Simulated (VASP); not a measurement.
Output of a VASP run:

**OSZICAR**
```
       N       E                     dE             d eps       ncg     rms          rms(c)
DAV:   1     0.994435144895E+02    0.99444E+02   -0.98557E+03  1012   0.124E+03
DAV:   2    -0.164723918602E+01   -0.10109E+03   -0.98508E+02  1202   0.249E+02
DAV:   3    -0.577549208743E+01   -0.41283E+01   -0.41190E+01  1136   0.445E+01
DAV:   4    -0.579834732326E+01   -0.22855E-01   -0.22854E-01  1166   0.399E+00
DAV:   5    -0.579856124551E+01   -0.21392E-03   -0.21392E-03  1154   0.377E-01    0.281E+00
DAV:   6    -0.555627202474E+01    0.24229E+00   -0.42350E-01  1116   0.364E+00    0.166E+00
DAV:   7    -0.553160539395E+01    0.24667E-01   -0.14221E-01  1004   0.185E+00    0.874E-01
DAV:   8    -0.553241835156E+01   -0.81296E-03   -0.17041E-02  1058   0.971E-01    0.135E-01
DAV:   9    -0.553220042046E+01    0.21793E-03   -0.13812E-03  1144   0.228E-01    0.718E-02
DAV:  10    -0.553233174667E+01   -0.13133E-03   -0.34628E-04  1034   0.108E-01    0.200E-02
DAV:  11    -0.553232818274E+01    0.35639E-05   -0.47584E-05  1052   0.515E-02    0.600E-03
DAV:  12    -0.553232887390E+01   -0.69116E-06   -0.38775E-06  1082   0.130E-02    0.182E-03
DAV:  13    -0.553232891907E+01   -0.45167E-07   -0.23027E-07  1102   0.346E-03
   1 F= -.60806206E+01 E0= -.60806206E+01  d E =0.000000E+00
```

### OUTCAR
```
------------------------ aborting loop because EDIFF is reached ----------------------------------------
 Edisp (eV)   -0.54829
  FORCE on cell =-STRESS in cart. coord.  units (eV):
  Direction    XX          YY          ZZ          XY          YZ          ZX
  --------------------------------------------------------------------------------------
  Total      -0.00937    -0.00937    -0.00937     0.00000    -0.00000     0.00000
  in kB      -0.23818    -0.23818    -0.23818     0.00000    -0.00000     0.00000
  external pressure =       -0.24 kB  Pullay stress =        0.00 kB
  volume of cell :       63.00
      direct lattice vectors                 reciprocal lattice vectors
     3.979106418  0.000000000  0.000000000     0.251312706  0.000000000  0.000000000
     0.000000000  3.979106418  0.000000000     0.000000000  0.251312706  0.000000000
     0.000000000  0.000000000  3.979106418     0.000000000  0.000000000  0.251312706
  FREE ENERGIE OF THE ION-ELECTRON SYSTEM (eV)
  ---------------------------------------------------
  free  energy   TOTEN  =        -6.0806205997 eV

  energy  without entropy=       -6.0806205997  energy(sigma->0) =       -6.08062060

 total charge

# of ion       s       p       d       tot
------------------------------------------
    1        1.310   0.131   9.667  11.108
    2        1.615   3.228   0.007   4.850
--------------------------------------------------
tot          2.925   3.359   9.674  15.958
```
(Selected blocks of OUTCAR.)

File POSCAR:
```
TlBr
1
    3.9791064180    -0.0000000000     0.0000000000
    0.0000000000     3.9791064180    -0.0000000000
    0.0000000000     0.0000000000     3.9791064180
Tl Br
1 1
Direct
  0.0000000000   0.0000000000   0.0000000000
  0.5000000000   0.5000000000   0.5000000000
```

Problem. Reconstruct the remaining input files.

Solution. This is not unique; one that fits is the input of the run itself, PBE GGA with D3 dispersion (Becke-Johnson damping), plane waves, VASP's PBE PAW potentials (set 64).

**INCAR**
```
SYSTEM = TlBr
PREC = Accurate
ENCUT = 520
EDIFF = 1E-7
NELM = 100
ALGO = Normal
LREAL = .FALSE.
LASPH = .TRUE.
ISMEAR = -5
GGA = PE
IVDW = 12
LMAXMIX = 4
LWAVE = .FALSE.
LCHARG = .TRUE.
LORBIT = 11
NEDOS = 601
ISIF = 2
```

### KPOINTS
```
Automatic mesh
0
Gamma
8 8 8
0 0 0
```

POTCAR, in this order: Tl_d Br (PBE.64 set). Program: vasp_std.

The compound is TlBr in the CsCl type structure. It was relaxed first.
